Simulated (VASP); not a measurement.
OSZICAR of a VASP run on Cr (bcc, two-atom cubic cell):

OSZICAR:
```
       N       E                     dE             d eps       ncg     rms          rms(c)
DAV:   1     0.192704405832E+03    0.19270E+03   -0.12459E+04  2752   0.156E+03
DAV:   2    -0.174649460971E+02   -0.21017E+03   -0.20823E+03  2872   0.451E+02
DAV:   3    -0.244661906211E+02   -0.70012E+01   -0.69781E+01  3472   0.941E+01
DAV:   4    -0.245759486563E+02   -0.10976E+00   -0.10972E+00  3480   0.112E+01
DAV:   5    -0.245783524346E+02   -0.24038E-02   -0.24036E-02  3616   0.108E+00    0.168E+01
DAV:   6    -0.213427255381E+02    0.32356E+01   -0.17937E+01  2824   0.518E+01    0.198E+00
DAV:   7    -0.212923358686E+02    0.50390E-01   -0.16682E-01  2856   0.466E+00    0.115E+00
DAV:   8    -0.212633532059E+02    0.28983E-01   -0.25843E-02  3416   0.233E+00    0.128E-01
DAV:   9    -0.212632746971E+02    0.78509E-04   -0.19386E-03  3312   0.503E-01    0.760E-02
DAV:  10    -0.212633223962E+02   -0.47699E-04   -0.83230E-05  3808   0.840E-02    0.438E-02
DAV:  11    -0.212632931831E+02    0.29213E-04   -0.16360E-04  2840   0.160E-01    0.641E-03
DAV:  12    -0.212632933222E+02   -0.13919E-06   -0.12472E-06  1792   0.126E-02
   1 F= -.21263293E+02 E0= -.21263565E+02  d E =-.212633E+02
       N       E                     dE             d eps       ncg     rms          rms(c)
DAV:   1    -0.212803231045E+02   -0.17030E-01   -0.38065E-01  2776   0.939E+00    0.108E+00
DAV:   2    -0.212635567410E+02    0.16766E-01   -0.11012E-01  2840   0.384E+00    0.183E-01
DAV:   3    -0.212631611774E+02    0.39556E-03   -0.12402E-03  2736   0.465E-01    0.106E-01
DAV:   4    -0.212629934928E+02    0.16768E-03   -0.30011E-04  2816   0.204E-01    0.202E-02
DAV:   5    -0.212629889867E+02    0.45061E-05   -0.68578E-05  2912   0.102E-01    0.112E-02
DAV:   6    -0.212629879616E+02    0.10251E-05   -0.11343E-05  2992   0.354E-02    0.273E-03
DAV:   7    -0.212629877744E+02    0.18715E-06   -0.32109E-07  1344   0.597E-03
   2 F= -.21262988E+02 E0= -.21263285E+02  d E =0.305548E-03
       N       E                     dE             d eps       ncg     rms          rms(c)
DAV:   1    -0.212710040968E+02   -0.80161E-02   -0.17207E-01  2792   0.634E+00    0.701E-01
DAV:   2    -0.212636353804E+02    0.73687E-02   -0.46766E-02  2840   0.248E+00    0.113E-01
DAV:   3    -0.212634791227E+02    0.15626E-03   -0.41877E-04  2768   0.252E-01    0.681E-02
DAV:   4    -0.212634038455E+02    0.75277E-04   -0.11806E-04  2808   0.124E-01    0.113E-02
DAV:   5    -0.212634026184E+02    0.12271E-05   -0.20168E-05  2960   0.553E-02    0.673E-03
DAV:   6    -0.212634022311E+02    0.38732E-06   -0.48671E-06  2832   0.236E-02
   3 F= -.21263402E+02 E0= -.21263682E+02  d E =-.108909E-03
```

Task: Which electronic solver shows in the log?

Result: It is blocked Davidson (ALGO = Normal, or the opening steps of other solvers). The INCAR had ALGO = Normal.

Task: How was spin treated?

Result: Without spin polarisation: there is no mag entry.

Task: Can the final energy be trusted as converged?

Result: Self-consistency was reached. It stopped with EDIFF = 1E-6, NELM = 100, NSW = 60 and EDIFFG = -0.01 after 3 ionic steps (LDA (Ceperley-Alder, Perdew-Zunger), plane waves, VASP's LDA PAW potentials (set 64)).

The crystal is bcc Cr in a two-atom cubic cell, which could hold antiferromagnetic order but was run without moments. This run relaxes it. Symmetry was kept, so distortions that lower it aren't found. The start is the result of an earlier pass. The run is not spin-polarised, so no magnetic state was tried.
